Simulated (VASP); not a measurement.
Consider the following.

```yaml
crystal:
  lattice:
    - [0.00000, 3.12000, 3.12000]
    - [3.12000, 0.00000, 3.12000]
    - [3.12000, 3.12000, 0.00000]
  atoms:
    - { symbol: Sr, position: [0.00000, 0.00000, 0.00000] }
    - { symbol: Se, position: [0.50000, 0.50000, 0.50000] }
```

All values below come from PBE GGA, VASP's PBE PAW potentials (set 64) (plane waves; VASP). Numerical set-up: 400 eV cut-off, 6×6×6 Γ-centred mesh, Gaussian smearing of 0.050 eV, potentials Sr_sv Se.

Problem. Give the stress tensor in GPa (positive for a compressed cell).

Solution. 
```
1.28  0.00  0.00
0.00  1.28  0.00
0.00  0.00  1.28
```
The pressure is its mean diagonal, 1.28 GPa.

The compound is SrSe in the rock salt structure. The cell was not relaxed at this level.
